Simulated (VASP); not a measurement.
A run of VASP 6.6.1 is set up as follows.

Contents of POSCAR:

```
CdAs2C
1.0
    3.0347231250      0.0000000000      0.0000000000
   -1.5173615625      2.6281473197      0.0000000000
    0.0000000000      0.0000000000      9.2478951924
Cd C As
1 1 2
Direct
    0.3333333333      0.6666666667      0.0836712379
    0.6666666667      0.3333333333      0.5175188555
    0.3333333333      0.6666666667      0.4176921165
    0.6666666667      0.3333333333      0.7311177900
```

Contents of INCAR.step1:

```
PREC = Accurate ; ENCUT = 520
EDIFF = 1E-5 ; ISMEAR = -1
SIGMA = 0.02 ; LREAL = F
LASPH = T ; NELM = 100
ALGO = Normal ; ISIF = 2
LWAVE = T ; LCHARG = F
GGA = PE ; NBANDS = 21
```

The input INCAR.step2:

```
PREC = Accurate ; ENCUT = 520
EDIFF = 1E-6 ; ISMEAR = -1
SIGMA = 0.02 ; LREAL = F
LASPH = T ; NELM = 100
ALGO = Normal ; ISIF = 2
LWAVE = F ; LCHARG = F
GGA = PE ; LHFCALC = T
HFSCREEN = 0.2079 ; PRECFOCK = Normal
ISTART = 1 ; NBANDS = 21
```

Contents of KPOINTS:

```
regular mesh
0
Gamma
  6 6 2
```

Potentials or basis: VASP PAW PBE potentials, release 64 (Cd, C, As).

Launch:

```console
$ cat potpaw_PBE.64/Cd/POTCAR potpaw_PBE.64/C/POTCAR potpaw_PBE.64/As/POTCAR > POTCAR
$ cp INCAR.step1 INCAR
$ mpirun -np 1 vasp_std > vasp.out
$ cp INCAR.step2 INCAR
$ mpirun -np 1 vasp_std > vasp.out
```

Task: What does it give for the pressure?

Result: 0.0 GPa.

Task: What does it give for the largest force?

Result: 0.183 eV/Å.

Task: Predict the band gap on the k mesh.

Result: None (metal or under the smearing width).

Forces on the atoms (eV/Å):
```
Cd   0.000  0.000  0.023
C    0.000  0.000 -0.024
As   0.000  0.000  0.183
As   0.000  0.000 -0.182
```

Caveat: the k mesh is coarse (spacing up to 0.40 Å⁻¹), so the values aren't converged, least of all with exact exchange; the PAW data sets were made with another functional, which shifts forces and pressure a little.

Timing: the HSE06 single point behind this (4 atoms in its input) took 66 min of wall time on one MPI rank of Intel Xeon Platinum 8175M (Skylake/Cascade Lake). The host was shared with other jobs.
